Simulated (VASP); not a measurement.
# Zr5Cu5Ag6 in VASP: notebook

Runs on Zr5Cu5Ag6. Level: PBE. Tasks: single point.

Everything below comes from runs of VASP 6.6.1. Logs are shortened: lines on timing, memory, paths and dates and some standing lists are left out, and cuts for length are marked.

### 1 The cell of the first run

The cell holds a disordered packing, 16 atoms: a = 6.487 Å, b = 6.738 Å, c = 6.378 Å, α = 91.10°, β = 86.19°, γ = 87.90°.

### 2 Single point, PBE

The input, INCAR:

```
SYSTEM = Zr5Cu5Ag6
PREC = Accurate ; ENCUT = 520
EDIFF = 1E-6 ; ISMEAR = -1
SIGMA = 0.1396 ; LREAL = Auto
LASPH = .True. ; NELM = 60
ALGO = Normal ; ISIF = 2
LWAVE = .False. ; LCHARG = .False.
GGA = PE ; NBANDS = 104
ISYM = 0
```

The input, KPOINTS:

```
Automatic mesh
0
Gamma
  1 1 1
  0.25 0.25 0.25
```

The input, POSCAR:

```
Zr5Cu5Ag6
1.0
    6.4823510000      0.1220010000      0.2142500000
    0.1220010000      6.7363030000     -0.0651200000
    0.2142500000     -0.0651200000      6.3738650000
Ag Zr Cu
6 5 5
Direct
    0.8022455527      0.7282483639      0.1787991154
    0.1136512932      0.5200691570      0.8976964705
    0.8667791180      0.3055865222      0.6608618740
    0.3638183079      0.7558640990      0.1626504166
    0.2990983863      0.2259605497      0.6926294676
    0.6014588771      0.4415601544      0.9514523500
    0.0919638802      0.4778443819      0.3780133349
    0.2835904498      0.1937168731      0.1123291110
    0.5594397577      0.0228226786      0.4026825552
    0.5925135549      0.9686411678      0.8391223981
    0.0584189710     -0.0604673957      0.4576700477
    0.0679251838      0.9375695520      0.9390744169
    0.7990010351      0.6798327466      0.5910364805
    0.6019733676      0.4268647778      0.3726786872
    0.3255832557      0.6746197595      0.5541552929
    0.8601304818      0.1887431459      0.1536824200
```

Potentials or basis: VASP PAW PBE potentials, release 64 (Ag, Zr_sv, Cu).

Launch:

```bash
cat potpaw_PBE.64/Ag/POTCAR potpaw_PBE.64/Zr_sv/POTCAR potpaw_PBE.64/Cu/POTCAR > POTCAR
mpirun -np 1 vasp_std > vasp.out
```

OUTCAR:

```text
SYSTEM = Zr5Cu5Ag6
   PREC = Accurate
   ENCUT = 520
   EDIFF = 1E-6
   ISMEAR = -1
   LREAL = Auto
   LASPH = .True.
   NELM = 60
   ISIF = 2
   GGA = PE
   ISYM = 0

 ion  position               nearest neighbor table
   1  0.802  0.728  0.179-  13 2.65  12 2.68  14 2.72   9 2.80   6 2.80   4 2.85   7 2.86  11 2.90
                             2 2.91  10 3.09  16 3.14
   2  0.114  0.520  0.898-   5 2.57   3 2.71  15 2.75  12 2.82   8 2.84   4 2.91   1 2.91   7 3.08
                            13 3.10   6 3.23   7 3.33   6 3.38
   3  0.867  0.306  0.661-   7 2.57   6 2.58  13 2.60   2 2.71  14 2.71   5 2.86  11 2.96  10 3.12
                             9 3.30
   4  0.364  0.756  0.163-  15 2.56  12 2.73   9 2.74   6 2.84   1 2.85  11 2.87  10 2.89   2 2.91
                             7 2.92   8 3.00  14 3.04
   5  0.299  0.226  0.693-   2 2.57   8 2.69   9 2.73  10 2.75   3 2.86  12 2.92  11 2.97   7 3.01
                             6 3.04  14 3.10  15 3.17   8 3.71
   6  0.601  0.442  0.951-   3 2.58  14 2.69  16 2.75   1 2.80   4 2.84   8 2.85   5 3.04  13 3.07
                             2 3.23  10 3.26   2 3.38  10 3.64
   7  0.092  0.478  0.378-  15 2.37   3 2.57  13 2.59   8 2.74   1 2.86  16 2.91   4 2.92   5 3.01
                             2 3.08  11 3.14  14 3.21  14 3.31   2 3.33  11 3.68
   8  0.284  0.194  0.112-  12 2.54   5 2.69   7 2.74  16 2.74   2 2.84   6 2.85   9 2.89  10 2.93
                             4 3.00  11 3.13  14 3.18   5 3.71
   9  0.559  0.023  0.403-  16 2.72   5 2.73   4 2.74  14 2.76   1 2.80  10 2.84   8 2.89  15 2.98
                            13 3.05   3 3.30  11 3.31  11 3.32  10 3.60
  10  0.593  0.969  0.839-  13 2.74   5 2.75   9 2.84   4 2.89   8 2.93   1 3.09   3 3.12  16 3.13
                            12 3.19   6 3.26  15 3.28   9 3.60   6 3.64  11 3.75
  11  0.058  0.940  0.458-  15 2.55  13 2.59   4 2.87   1 2.90  16 2.92   3 2.96   5 2.97  12 3.08
                             8 3.13   7 3.14  12 3.30   9 3.31   9 3.32   7 3.68  10 3.75
  12  0.068  0.938  0.939-  16 2.46   8 2.54   1 2.68   4 2.73   2 2.82   5 2.92  11 3.08  10 3.19
                            11 3.30
  13  0.799  0.680  0.591-  11 2.59   7 2.59   3 2.60  14 2.60   1 2.65  10 2.74   9 3.05   6 3.07
                             2 3.10
  14  0.602  0.427  0.373-  16 2.60  15 2.60  13 2.60   6 2.69   3 2.71   1 2.72   9 2.76   4 3.04
                             5 3.10   8 3.18   7 3.21   7 3.31
  15  0.326  0.675  0.554-   7 2.37  11 2.55   4 2.56  14 2.60   2 2.75   9 2.98   5 3.17  10 3.28

  16  0.860  0.189  0.154-  12 2.46  14 2.60   9 2.72   8 2.74   6 2.75   7 2.91  11 2.92  10 3.13
                             1 3.14

IMPORTANT INFORMATION: All symmetrisations will be switched off!
NOSYMM: (Re-)initialisation of all symmetry stuff for point group C_1.

----------------------------------------------------------------------------------------

                                     Primitive cell

  volume of cell :     277.8931

  direct lattice vectors                    reciprocal lattice vectors
     6.482351000  0.122001000  0.214250000     0.154491227 -0.002848469 -0.005222144
     0.122001000  6.736303000 -0.065120000    -0.002848469  0.148516562  0.001613100
[... 107 lines left out ...]
   IMIX   =      4    mixing-type and parameters
     AMIX     =   0.40;   BMIX     =  1.00
     AMIX_MAG =   1.60;   BMIX_MAG =  1.00
  volume/ion in A,a.u.               =      17.37       117.21
  Fermi-wavevector in a.u.,A,eV,Ry     =   1.419085  2.681682 27.399446  2.013802
  Thomas-Fermi vector in A             =   2.540143
   LORBIT       =      0    0 simple, 1 ext, 2 COOP (PROOUT), +10 PAW based schemes
   GGA     = PE    functional components
   LHFCALC =     F    Hartree Fock is set to
   AEXX    =    0.0000 exact exchange contribution
   IVDW    =     0    specifies the selected vdW correction
   LEPSILON=     F    determine dielectric tensor
   LRPA    =     F    only Hartree local field effects (RPA)
 non-spin polarized calculation
  energy-cutoff  :      520.00
  volume of cell :      277.89
 maximum number of plane-waves:      7489
 NGX is ok and might be reduce to    48
   NGX = 25   NGY = 25   NGZ = 23

 number of electron     180.9999993 magnetization

 Free energy of the ion-electron system (eV)
  ---------------------------------------------------
  ext. energy  EPLUGINS =         0.00000000
  ---------------------------------------------------
  free energy    TOTEN  =       -74.06311857 eV

  energy without entropy =      -73.38090514  energy(sigma->0) =      -73.72201185

 E-fermi :   8.6837     XC(G=0): -11.8017

 val. band max:        8.4915122996   @ k =   0.2500   0.2500   0.2500
 cond. band min:       8.7226419411   @ k =   0.2500   0.2500   0.2500
 fundamental gap:      0.2311296416
 Fermi energy:         8.6837322808

 k-point     1 :       0.2500    0.2500    0.2500
  band No.  band energies     occupation
      1     -40.4269      2.00000
      2     -40.3969      2.00000
      3     -40.2159      2.00000
      4     -40.1010      2.00000
      5     -39.8746      2.00000
      6     -18.7994      2.00000
[... 94 lines left out ...]
    101      10.5499      0.00000
    102      10.6100      0.00000
 [bands above 102 left out]

------------------------ aborting loop because EDIFF is reached ----------------------------------------

  FORCE on cell =-STRESS in cart. coord.  units (eV):
  Direction    XX          YY          ZZ          XY          YZ          ZX
  --------------------------------------------------------------------------------------
  -------------------------------------------------------------------------------------
  Total       11.3124138     17.2665600     15.3618144     -0.7797296      5.3503706     -3.2342434
  in kB       65.2210986     99.5494001     88.5676944     -4.4954879     30.8472672    -18.6468521
  external PRESSURE =      84.4460644 kB  Pullay stress =       0.0000000 kB

 VOLUME and BASIS-vectors are now :
 -----------------------------------------------------------------------------
  energy-cutoff  :      520.00
  volume of cell :      277.89
      direct lattice vectors                 reciprocal lattice vectors
     6.482351000  0.122001000  0.214250000     0.154491227 -0.002848469 -0.005222144
     0.122001000  6.736303000 -0.065120000    -0.002848469  0.148516562  0.001613100
     0.214250000 -0.065120000  6.373865000    -0.005222144  0.001613100  0.157082695

 POSITION                                       TOTAL-FORCE (eV/Angst)
 -----------------------------------------------------------------------------------
      5.32759      4.99193      1.26410        -0.004619     -0.012287     -0.898674
      0.99251      3.45875      5.71228        -0.659660      1.656093      0.426646
      5.79764      2.12124      4.37805        -0.853789     -1.917633      0.395624
      2.48546      5.12552      1.06544        -0.177120     -0.881036     -1.003028
      2.11482      1.51353      4.46409        -0.267538      0.035736     -1.481835
      4.15659      2.98590      6.16454        -0.555274      0.539950     -0.107912
[... 8 lines left out ...]
      2.31158      4.54808      3.55794         2.299478      0.734960      2.024586
      5.63162      1.36636      1.15154        -0.323534      0.164446     -0.168028
 -----------------------------------------------------------------------------------
    total drift:                                0.003023     -0.000208      0.001770

  FREE ENERGIE OF THE ION-ELECTRON SYSTEM (eV)
  ---------------------------------------------------
  free  energy   TOTEN  =       -74.0631185720 eV

  energy  without entropy=      -73.3809051374  energy(sigma->0) =      -73.72201185
```

OSZICAR:

```text
N       E                     dE             d eps       ncg     rms          rms(c)
DAV:   1     0.256961543048E+04    0.25696E+04   -0.79876E+04   208   0.217E+03
DAV:   2     0.354315634370E+03   -0.22153E+04   -0.21383E+04   224   0.608E+02
DAV:   3    -0.326525709550E+02   -0.38697E+03   -0.35465E+03   256   0.251E+02
[... 11 lines left out ...]
DAV:  15    -0.740631033218E+02   -0.16806E-03   -0.22622E-03   328   0.484E-01    0.466E-02
DAV:  16    -0.740631163789E+02   -0.13057E-04   -0.32184E-04   304   0.248E-01    0.240E-02
DAV:  17    -0.740631212425E+02   -0.48635E-05   -0.86772E-05   288   0.138E-01    0.143E-02
DAV:  18    -0.740631193547E+02    0.18878E-05   -0.22958E-05   256   0.535E-02    0.901E-03
DAV:  19    -0.740631185720E+02    0.78263E-06   -0.49415E-06   184   0.381E-02
   1 F= -.74063119E+02 E0= -.73722012E+02  d E =-.682213E+00
```

stdout:

```text
POSCAR found type information on POSCAR AgZrCu
 POSCAR found :  3 types and      16 ions
 scaLAPACK will be used
 LDA part: xc-table for (Slater+PW92), standard interpolation
 POSCAR, INCAR and KPOINTS ok, starting setup
 FFT: planning ... GRIDC
 FFT: planning ... GRID_SOFT
 FFT: planning ... GRID
 WAVECAR not read
 entering main loop
```

It took 2.5 min on 1 thread of AMD EPYC 7R43 (Zen 3), shared host; peak memory 0.3 GiB.

What came out:

```
Free energy            : -74.0631 eV
Pressure               : 8.4 GPa
Largest force          : 3.151 eV/Å
Band gap on the k mesh : zero (an odd number of electrons rules out a gap without spin polarisation)
```

Forces on the atoms (eV/Å):
```
Ag  -0.005 -0.012 -0.899
Ag  -0.660  1.656  0.427
Ag  -0.854 -1.918  0.396
Ag  -0.177 -0.881 -1.003
Ag  -0.268  0.036 -1.482
Ag  -0.555  0.540 -0.108
Zr  -0.387 -1.375 -1.801
Zr   1.050  0.556  1.216
Zr   0.881 -0.053  0.138
Zr   1.146 -0.727  0.877
Zr  -0.433  1.771  0.452
Cu  -0.507 -0.842 -1.080
Cu  -0.946  0.315  0.899
Cu  -0.262  0.034  0.111
Cu   2.299  0.735  2.025
Cu  -0.324  0.164 -0.168
```

Stress tensor (GPa, compression positive):
```
 6.52 -0.45 -1.86
-0.45  9.95  3.08
-1.86  3.08  8.86
```

Caveat: the k points lie up to 0.99 Å⁻¹ apart, too coarse for converged energies and pressures of a metal; the atoms stand as in a frame of molecular dynamics.

### 3 Single point, PBE

The input, INCAR:

```
SYSTEM = Zr5Cu5Ag6
PREC     = Accurate       ! precision mode
ENCUT    = 520            ! plane-wave cutoff, eV
EDIFF    = 1E-6           ! SCF threshold, eV
ISMEAR   = -1             ! smearing method
SIGMA    = 0.1396         ! smearing width, eV
LREAL    = Auto         
LASPH    = .TRUE.         ! aspherical terms in the spheres
NELM     = 60             ! most SCF steps
ALGO     = Normal         ! electronic algorithm
ISIF     = 2              ! what is computed and relaxed
LWAVE    = .FALSE.        ! write WAVECAR
LCHARG   = .TRUE.         ! write CHGCAR
GGA      = PE             ! functional
LELF     = .TRUE.         ! ELF
LVHAR    = .TRUE.       
ISYM     = 0            
NBANDS   = 104            ! bands
```

KPOINTS is that of step 2.

The input, POSCAR:

```
Zr5Cu5Ag6
1.0
    6.4823510000      0.1220010000      0.2142500000
    0.1220010000      6.7363030000     -0.0651200000
    0.2142500000     -0.0651200000      6.3738650000
Ag Zr Cu
6 5 5
Direct
    0.8326829482      0.7187048546      0.1226938033
    0.1023367772      0.5503102177      0.8562739479
    0.8401667436      0.2656729144      0.6775865029
    0.3589796906      0.7362694623      0.1897737823
    0.3155623521      0.2334761824      0.6743278584
    0.5588514727      0.4756139015      0.8951749134
    0.1104684461      0.4375465711      0.3598209514
    0.3005237280      0.2216610956      0.1243166214
    0.6024348474      0.0116613307      0.3910766418
    0.6238212883      0.9516831792      0.8554219296
    0.0453839607     -0.0175845032      0.4813935318
    0.0307207950      0.9462956215      0.8588145247
    0.7583391978      0.6808048486      0.5751517860
    0.6084752242      0.4195998401      0.3900836502
    0.3901926893      0.6989185513      0.5714224874
    0.8119929654      0.2405519226      0.1263757937
```

Potentials or basis: VASP PAW PBE potentials, release 64 (Ag, Zr_sv, Cu).

Launch:

```bash
cat potpaw_PBE.64/Ag/POTCAR potpaw_PBE.64/Zr_sv/POTCAR potpaw_PBE.64/Cu/POTCAR > POTCAR
mpirun -np 1 vasp_std > vasp.out
```

It took 2.6 min on 1 thread of AMD EPYC 7R43 (Zen 3), shared host; peak memory 0.3 GiB.

The run converged. Its results:

```yaml
Free_energy: -74.4520 eV
Pressure: 7.8 GPa
Largest_force: 3.959 eV/Å
Band_gap_on_the_k_mesh: zero (an odd number of electrons rules out a gap without spin polarisation)
```

Forces on the atoms (eV/Å):
```
Ag  -0.523 -0.386  1.595
Ag   0.354 -0.096 -0.387
Ag   0.022  1.423  0.347
Ag  -0.432  0.350 -1.138
Ag   0.099 -0.498 -0.116
Ag  -0.156  0.988  0.203
Zr  -1.877  1.777  2.058
Zr   1.444 -1.693 -1.631
Zr  -0.927  0.303  0.065
Zr  -1.402 -0.040  0.025
Zr   1.554 -2.007 -3.039
Cu   0.913  0.277  1.701
Cu   1.542 -0.338  0.257
Cu  -0.812  0.231 -0.256
Cu  -0.522  0.130  1.024
Cu   0.721 -0.423 -0.708
```

Stress tensor (GPa, compression positive):
```
 5.14 -1.71 -2.83
-1.71  8.32  3.96
-2.83  3.96 10.06
```

Levels at points of the mesh, in eV from the Fermi level:
```
           k point  band 86  band 87  band 88  band 89  band 90  band 91  band 92  band 93  band 94  band 95
(0.25, 0.25, 0.25)    -1.09    -0.79    -0.72    -0.49    -0.34     0.14     0.18     0.28     0.54     0.79
```

Caveat: the k points lie up to 0.99 Å⁻¹ apart, too coarse for converged energies and pressures of a metal; the atoms stand as in a frame of molecular dynamics.
